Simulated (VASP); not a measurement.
# TiCl2 in VASP: further runs

TiCl2 is run at these levels: PBE+U; tasks: single point.

Everything below comes from runs of VASP 6.6.1. Logs are shortened: lines on timing, memory, paths and dates and some standing lists are left out, and cuts for length are marked.

### Step 1. The cell of the first run

The structure is cubic, space group Fm-3m (No. 225). Conventional cell: a = 6.445 Å, b = 6.445 Å, c = 6.445 Å, α = 90.00°, β = 90.00°, γ = 90.00°. Within 3.7 Å of Ti (site symmetry m-3m) lie 8 Cl at 2.79 Å. Cl (site symmetry -43m) has 4 Ti at 2.79 Å and 6 Cl at 3.22 Å within 3.7 Å.

### Step 2. Single point, PBE+U, collinear spin

INCAR

```
PREC = Accurate ; ENCUT = 500
EDIFF = 1E-6 ; ISMEAR = 0
SIGMA = 0.02 ; LREAL = F
LASPH = T ; NELM = 200
ALGO = Normal ; ISIF = 2
LWAVE = F ; LCHARG = F
ISPIN = 2 ; MAGMOM = 1 -1 0 0 0 0
LORBIT = 11 ; LMAXMIX = 4
LDAU = T ; LDAUTYPE = 2
LDAUL = 2 -1 ; LDAUU = 4 0
LDAUJ = 0 0 ; LDAUPRINT = 1
GGA = PE ; NBANDS = 39
GGA_COMPAT = F
```

KPOINTS

```
Automatic mesh
0
Gamma
  6 6 3
```

POSCAR

```
TiCl2
1.0
    0.0000000000      3.2224112221      3.2224112221
    3.2224112221      0.0000000000      3.2224112221
    6.4448224442      6.4448224442      0.0000000000
Ti Cl
2 4
Direct
    1.0000000000      0.0000000000      0.0000000000
    1.0000000000      0.0000000000      0.5000000000
    0.2500000000      0.2500000000      0.1250000000
    0.7500000000      0.7500000000      0.3750000000
    0.2500000000      0.2500000000      0.6250000000
    0.7500000000      0.7500000000      0.8750000000
```

Potentials or basis: VASP PAW PBE potentials, release 64 (Ti_sv, Cl).

On the command line:

```bash
$ cat potpaw_PBE.64/Ti_sv/POTCAR potpaw_PBE.64/Cl/POTCAR > POTCAR
$ mpirun -np 1 vasp_std > vasp.out
```

OUTCAR:

```text
PREC = Accurate
   ENCUT = 500
   EDIFF = 1E-6
   ISMEAR = 0
   LREAL = F
   LASPH = T
   NELM = 200
   ISIF = 2
   ISPIN = 2
   LORBIT = 11
   GGA = PE

 ion  position               nearest neighbor table
   1  0.000  0.000  0.000-   6 2.79   6 2.79   3 2.79   4 2.79   5 2.79   6 2.79   3 2.79   3 2.79

   2  0.000  0.000  0.500-   4 2.79   4 2.79   3 2.79   4 2.79   5 2.79   6 2.79   5 2.79   5 2.79

   3  0.250  0.250  0.125-   1 2.79   1 2.79   1 2.79   2 2.79
   4  0.750  0.750  0.375-   1 2.79   2 2.79   2 2.79   2 2.79
   5  0.250  0.250  0.625-   2 2.79   2 2.79   1 2.79   2 2.79
   6  0.750  0.750  0.875-   1 2.79   2 2.79   1 2.79   1 2.79

  LATTYP: Found a trigonal (rhomboedric) cell.
 ALAT       =     7.8932632356
 COS(alpha) =     0.8333333333

  Lattice vectors:

 A1 = (   6.4448224442,   3.2224112221,  -3.2224112221)
 A2 = (   3.2224112221,   3.2224112221,  -6.4448224442)
 A3 = (   3.2224112221,   6.4448224442,  -3.2224112221)

Analysis of symmetry for initial positions (statically):
=====================================================================
 Subroutine PRICEL returns following result:

  LATTYP: Found a face centered cubic cell.
 ALAT       =     6.4448224442
[... 12 lines left out ...]
 Subroutine GETGRP returns: Found 12 space group operations
 (whereof 12 operations were pure point group operations)
 out of a pool of 12 trial point group operations.

The static configuration has the point symmetry D_3d.

Analysis of symmetry for dynamics (positions and initial velocities):
=====================================================================
 Subroutine PRICEL returns following result:

  LATTYP: Found a face centered cubic cell.
 ALAT       =     6.4448224442
[... 12 lines left out ...]
 Subroutine GETGRP returns: Found 12 space group operations
 (whereof 12 operations were pure point group operations)
 out of a pool of 12 trial point group operations.

The dynamic configuration has the point symmetry D_3d.

Analysis of structural, dynamic, and magnetic symmetry:
=====================================================================
 Subroutine PRICEL returns following result:

  LATTYP: Found a face centered cubic cell.
 ALAT       =     6.4448224442
[... 12 lines left out ...]
 Subroutine GETGRP returns: Found 12 space group operations
 (whereof 12 operations were pure point group operations)
 out of a pool of 12 trial point group operations.

The overall configuration has the point symmetry D_3d.

 Subroutine INISYM returns: Found 12 space group operations
 (whereof 12 operations are pure point group operations),
 and found     2 'primitive' translations

----------------------------------------------------------------------------------------

                                     Primitive cell

  volume of cell :      66.9226

  direct lattice vectors                    reciprocal lattice vectors
     0.000000000  3.222411222  3.222411222    -0.155163313  0.155163313  0.155163313
     3.222411222  0.000000000  3.222411222     0.155163313 -0.155163313  0.155163313
     3.222411222  3.222411222  0.000000000     0.155163313  0.155163313 -0.155163313

  length of vectors
     4.557177654  4.557177654  4.557177654     0.268750741  0.268750741  0.268750741

  position of ions in fractional coordinates (direct lattice)
     0.000000000  0.000000000  0.000000000
[... 161 lines left out ...]
  o =  0.0336  v =  0.0000  0.0000  0.0000  0.0000  0.0000 -0.5774  0.5774  0.0000  0.5774 -0.0000      0.0000  0.0000  0.0000  0.0000  0.0000  0.0000  0.0000  0.0000  0.0000  0.0000
  o =  0.0422  v =  0.1911 -0.5919 -0.0006  0.7830 -0.0026  0.0000  0.0000  0.0000  0.0000  0.0000      0.0000  0.0000  0.0000  0.0000  0.0000  0.0000  0.0000  0.0000  0.0000  0.0000
  o =  0.0422  v =  0.7938  0.5624 -0.0026  0.2314  0.0006  0.0000  0.0000  0.0000  0.0000  0.0000      0.0000  0.0000  0.0000  0.0000  0.0000  0.0000  0.0000  0.0000  0.0000  0.0000
  o =  0.0423  v = -0.5774  0.5774 -0.0000  0.5774  0.0000  0.0000  0.0000  0.0000  0.0000  0.0000      0.0000  0.0000  0.0000  0.0000  0.0000  0.0000  0.0000  0.0000  0.0000  0.0000
  o =  0.8457  v =  0.0022  0.0011  1.0000  0.0011  0.0000  0.0000  0.0000  0.0000  0.0000  0.0000      0.0000  0.0000  0.0000  0.0000  0.0000  0.0000  0.0000  0.0000  0.0000  0.0000
  o =  0.8457  v =  0.0000 -0.0019 -0.0000  0.0019  1.0000  0.0000  0.0000  0.0000  0.0000  0.0000      0.0000  0.0000  0.0000  0.0000  0.0000  0.0000  0.0000  0.0000  0.0000  0.0000

atom =   2  type =  1  l = 2

 onsite density matrix

spin component  1

  0.0336 -0.0000  0.0001 -0.0000  0.0000
 -0.0000  0.0336  0.0000  0.0000 -0.0001
  0.0001  0.0000  0.0046  0.0000  0.0000
 -0.0000  0.0000  0.0000  0.0336  0.0001
  0.0000 -0.0001  0.0000  0.0001  0.0046

spin component  2

  0.0423 -0.0000  0.0018 -0.0000  0.0000
 -0.0000  0.0423  0.0009  0.0000 -0.0015
  0.0018  0.0009  0.8457  0.0009  0.0000
 -0.0000  0.0000  0.0009  0.0423  0.0015
  0.0000 -0.0015  0.0000  0.0015  0.8457

 occupancies and eigenvectors

  o =  0.0046  v =  0.0002  0.0019 -0.0893 -0.0017  0.9960  0.0000  0.0000  0.0000  0.0000  0.0000      0.0000  0.0000  0.0000  0.0000  0.0000  0.0000  0.0000  0.0000  0.0000  0.0000
  o =  0.0046  v =  0.0020  0.0009 -0.9960  0.0012 -0.0893  0.0000  0.0000  0.0000  0.0000  0.0000      0.0000  0.0000  0.0000  0.0000  0.0000  0.0000  0.0000  0.0000  0.0000  0.0000
  o =  0.0336  v =  0.5310 -0.2717  0.0016  0.8027  0.0019  0.0000  0.0000  0.0000  0.0000  0.0000      0.0000  0.0000  0.0000  0.0000  0.0000  0.0000  0.0000  0.0000  0.0000  0.0000
  o =  0.0336  v = -0.6203 -0.7700 -0.0019  0.1497  0.0016  0.0000  0.0000  0.0000  0.0000  0.0000      0.0000  0.0000  0.0000  0.0000  0.0000  0.0000  0.0000  0.0000  0.0000  0.0000
  o =  0.0336  v =  0.5774 -0.5774  0.0000 -0.5774  0.0000  0.0000  0.0000  0.0000  0.0000  0.0000      0.0000  0.0000  0.0000  0.0000  0.0000  0.0000  0.0000  0.0000  0.0000  0.0000
  o =  0.0422  v =  0.0000  0.0000  0.0000  0.0000  0.0000  0.4537 -0.3611 -0.0015  0.8147 -0.0023      0.0000  0.0000  0.0000  0.0000  0.0000  0.0000  0.0000  0.0000  0.0000  0.0000
  o =  0.0422  v =  0.0000  0.0000  0.0000  0.0000  0.0000  0.6789  0.7323 -0.0023 -0.0535  0.0015      0.0000  0.0000  0.0000  0.0000  0.0000  0.0000  0.0000  0.0000  0.0000  0.0000
  o =  0.0423  v =  0.0000  0.0000  0.0000  0.0000  0.0000 -0.5774  0.5774 -0.0000  0.5774  0.0000      0.0000  0.0000  0.0000  0.0000  0.0000  0.0000  0.0000  0.0000  0.0000  0.0000
  o =  0.8457  v =  0.0000  0.0000  0.0000  0.0000  0.0000  0.0022  0.0011  1.0000  0.0011 -0.0000      0.0000  0.0000  0.0000  0.0000  0.0000  0.0000  0.0000  0.0000  0.0000  0.0000
  o =  0.8457  v =  0.0000  0.0000  0.0000  0.0000  0.0000  0.0000 -0.0019  0.0000  0.0019  1.0000      0.0000  0.0000  0.0000  0.0000  0.0000  0.0000  0.0000  0.0000  0.0000  0.0000

 number of electron      51.9999995 magnetization       0.0000000

 Free energy of the ion-electron system (eV)
  ---------------------------------------------------
  ext. energy  EPLUGINS =         0.00000000
  ---------------------------------------------------
  free energy    TOTEN  =       -27.61605599 eV

  energy without entropy =      -27.61605599  energy(sigma->0) =      -27.61605599

 E-fermi :   3.7784     XC(G=0):  -9.2051

 val. band max:        3.6633215379   @ k =  -0.1667   0.1667   0.0000
 cond. band min:       7.2641034784   @ k =   0.0000   0.0000   0.0000
 fundamental gap:      3.6007819404
 Fermi energy:         3.7783765382

 spin component 1

 k-point     1 :       0.0000    0.0000    0.0000
  band No.  band energies     occupation
      1     -52.9699      1.00000
      2     -51.3352      1.00000
      3     -29.2642      1.00000
      4     -29.2574      1.00000
      5     -29.2573      1.00000
      6     -27.6378      1.00000
[... 645 lines left out ...]
     37      10.5786      0.00000
     38      11.3054      0.00000
 Fermi energy:         3.7783765382

 spin component 2

 k-point     1 :       0.0000    0.0000    0.0000
  band No.  band energies     occupation
      1     -52.9699      1.00000
      2     -51.3352      1.00000
      3     -29.2642      1.00000
      4     -29.2574      1.00000
      5     -29.2573      1.00000
      6     -27.6378      1.00000
[... 645 lines left out ...]
     37      10.5786      0.00000
     38      11.3054      0.00000
 [bands above 38 left out]

------------------------ aborting loop because EDIFF is reached ----------------------------------------

  FORCE on cell =-STRESS in cart. coord.  units (eV):
  Direction    XX          YY          ZZ          XY          YZ          ZX
  --------------------------------------------------------------------------------------
  -------------------------------------------------------------------------------------
  Total       -0.5180145     -0.5180145     -0.5180145      0.0201573     -0.0201573     -0.0201573
  in kB       -6.2008268     -6.2008268     -6.2008268      0.2412901     -0.2412901     -0.2412901
  external PRESSURE =      -6.2008268 kB  Pullay stress =       0.0000000 kB

 VOLUME and BASIS-vectors are now :
 -----------------------------------------------------------------------------
  energy-cutoff  :      500.00
  volume of cell :      133.85
      direct lattice vectors                 reciprocal lattice vectors
     0.000000000  3.222411222  3.222411222    -0.155163313  0.155163313  0.155163313
     3.222411222  0.000000000  3.222411222     0.155163313 -0.155163313  0.155163313
     6.444822444  6.444822444  0.000000000     0.077581656  0.077581656 -0.077581656

 POSITION                                       TOTAL-FORCE (eV/Angst)
 -----------------------------------------------------------------------------------
      0.00000      0.00000      0.00000         0.000000      0.000000      0.000000
      3.22241      3.22241      0.00000         0.000000      0.000000      0.000000
      1.61121      1.61121      1.61121        -0.004367     -0.004367      0.004367
      4.83362      4.83362      4.83362         0.004367      0.004367     -0.004367
      4.83362      4.83362      1.61121        -0.004367     -0.004367      0.004367
      8.05603      8.05603      4.83362         0.004367      0.004367     -0.004367
 -----------------------------------------------------------------------------------
    total drift:                               -0.000000      0.000000      0.000000

  FREE ENERGIE OF THE ION-ELECTRON SYSTEM (eV)
  ---------------------------------------------------
  free  energy   TOTEN  =       -27.6160559931 eV

  energy  without entropy=      -27.6160559931  energy(sigma->0) =      -27.61605599

 total charge

# of ion       s       p       d       tot
------------------------------------------
    1        2.080   6.010   1.914  10.004
    2        2.080   6.010   1.914  10.004
    3        1.597   3.563   0.000   5.160
    4        1.597   3.563   0.000   5.160
    5        1.597   3.563   0.000   5.160
    6        1.597   3.563   0.000   5.160
--------------------------------------------------
tot         10.547  26.274   3.828  40.649

 magnetization (x)

# of ion       s       p       d       tot
------------------------------------------
    1        0.010   0.008   1.699   1.717
    2       -0.010  -0.008  -1.699  -1.717
    3       -0.000  -0.010   0.000  -0.011
    4        0.000   0.010   0.000   0.011
    5        0.000   0.010   0.000   0.011
    6       -0.000  -0.010   0.000  -0.011
--------------------------------------------------
tot          0.000   0.000   0.000   0.000
```

Run time: 6.4 min. Hardware: 1 thread of Intel Xeon 8259CL, shared host; peak memory 0.41 GiB.

What came out:

```yaml
Free_energy: -27.6161 eV
Pressure: -0.6 GPa
Band_gap_on_the_k_mesh: 3.60 eV
Net_moment: 0.00 μB per cell
Site_moments: Ti +1.72, -1.72; Cl -0.01, +0.01 (each value once) μB
Valence_electrons_inside_the_program's_atomic_spheres: Ti 10.00; Cl 5.16
```

Eigenvalues of the final occupation matrices:
| site | spin | trace | eigenvalues |
| --- | --- | --- | --- |
| site 1 d | 1 | 1.82 | 0.04 0.04 0.04 0.85 0.85 |
| site 1 d | 2 | 0.11 | 0.00 0.00 0.03 0.03 0.03 |
| site 2 d | 1 | 0.11 | 0.00 0.00 0.03 0.03 0.03 |
| site 2 d | 2 | 1.82 | 0.04 0.04 0.04 0.85 0.85 |

Caveat: an odd mesh through Γ misses points on the zone boundary, where band edges can lie.

(Continued in part 2 of 2.)
